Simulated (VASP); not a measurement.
These are rev-vdW-DF2, VASP's PBE PAW potentials (set 64) (plane waves; VASP) values and carry that method's errors.

Input for VASP

**POSCAR**
```
SnS2
1.0
  1.8813831784  -3.2586515444   0.0000000000
  1.8813831784   3.2586515444   0.0000000000
  0.0000000000   0.0000000000   5.9888437665
Sn S
1 2
Cartesian
  1.8813831784  -3.2586515444   0.0000000000
  1.8813831784   1.0862193539   1.5120292456
  1.8813831784  -1.0862193539   4.4768145209
```

INCAR:
```
ZAB_VDW = -1.8867
ISMEAR = 0
ENCUT = 520   # plane-wave cut-off (eV)
ISIF = 4   # ions and shape, fixed volume
LUSE_VDW = T
AGGAC = 0.0
NSW = 30   # most ionic steps
IBRION = 2
LCHARG = F
ALGO = Normal
NELM = 100   # most electronic steps
PREC = Accurate
EDIFFG = -0.01
LREAL = F   # projection in real space or not
GGA = MK
EDIFF = 1E-7   # SCF stop (eV)
PARAM1 = 0.1234568
SYSTEM = SnS2
PARAM2 = 0.7114
SIGMA = 0.05
LASPH = T
LWAVE = F
LMAXMIX = 4   # l cut-off of mixed one-centre charges
```

File KPOINTS:
```
Automatic mesh
0
Gamma
7 7 4
0 0 0
```

POTCAR, in this order: Sn_d S (PBE.64 set). Program: vasp_std.

What does the run give for the energy per atom (σ→0)?

```yaml
energy per atom (σ→0): -2.599 eV/atom
```

**OSZICAR**
```
...
DAV:   2    -0.781223679281E+01    0.24456E-01   -0.15246E-01  1139   0.378E+00    0.687E-01
DAV:   3    -0.780044593555E+01    0.11791E-01   -0.20454E-02  1167   0.116E+00    0.378E-01
DAV:   4    -0.779806504864E+01    0.23809E-02   -0.47937E-03  1247   0.790E-01    0.922E-02
DAV:   5    -0.779796853657E+01    0.96512E-04   -0.74203E-04  1413   0.277E-01    0.453E-02
DAV:   6    -0.779796674782E+01    0.17887E-05   -0.91969E-05  1098   0.979E-02    0.161E-02
DAV:   7    -0.779796746068E+01   -0.71285E-06   -0.10561E-05  1158   0.309E-02    0.941E-03
DAV:   8    -0.779796751775E+01   -0.57074E-07   -0.55315E-07  1266   0.104E-02
   5 F= -.77979675E+01 E0= -.77979675E+01  d E =-.118286E-01
```

The compound is SnS2 in the 1T layered structure. This cell is one point of a volume scan, at 1.06 of the reference volume. Symmetry was kept, so distortions that lower it aren't found.
